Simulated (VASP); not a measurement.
VASP runs on Ni$_{3}$Al (L1_2) share one base input (PBE GGA, plane waves, VASP's PBE PAW potentials (set 64)) and change the settings named in each case.

File KPOINTS:
```
Automatic mesh
0
Gamma
8 8 8
0 0 0
```

File POSCAR:
```
Ni3Al
1
    3.6414000000     0.0000000000     0.0000000000
    0.0000000000     3.6414000000     0.0000000000
    0.0000000000     0.0000000000     3.6414000000
Al Ni
1 3
Direct
  0.0000000000   0.0000000000   0.0000000000
  0.0000000000   0.5000000000   0.5000000000
  0.5000000000   0.0000000000   0.5000000000
  0.5000000000   0.5000000000   0.0000000000
```

### INCAR
```
! general
SYSTEM   =  Ni3Al
PREC     =  Accurate
ENCUT    =  400
LREAL    =  .FALSE.   ! projection in real space or not
LASPH    =  .TRUE.

! electronic loop
EDIFF    =  1E-6
NELM     =  100   ! most electronic steps
ALGO     =  Normal   ! blocked Davidson
LMAXMIX  =  4   ! l cut-off of mixed one-centre charges

! smearing
ISMEAR   =  1   ! Methfessel-Paxton
SIGMA    =  0.1

! functional
GGA      =  PE

! spin
ISPIN    =  2
MAGMOM   =  0.0 0.5 0.5 0.5

! ions
ISIF     =  2

! output
LWAVE    =  .FALSE.
LCHARG   =  .FALSE.
LORBIT   =  10
```

POTCAR, in this order: Al Ni (PBE.64 set). Program: vasp_std.

```csv
change,pressure (GPa),−TS (eV),electronic steps
base run,-10.03,-0.0008,15
EDIFF = 1E-2,-8.95,-0.0006,10
EDIFF = 1E-3,-8.85,-0.0006,10
EDIFF = 1E-4,-10.70,-0.0007,11
EDIFF = 1E-5,-9.96,-0.0009,13
EDIFF = 1E-8,-10.04,-0.0008,19
```

With EDIFF at 1E-4 or looser, the electronic loop stops before the pressure has settled, and what is left can push it either way. From 1E-5 on it stays near -10.0 GPa.

 

Left out are runs that ran out of time, are held back, or changed the cell or the kind of run, fixed moments of cells without a moment, rows past the twelfth, gaps on odd meshes, pressures of charged cells and columns that move by less than the noise.

The compound is Ni3Al in the L1_2 structure. The cell was not relaxed at this level. The spin order is the one that the start imposed; others were not tried in this run.
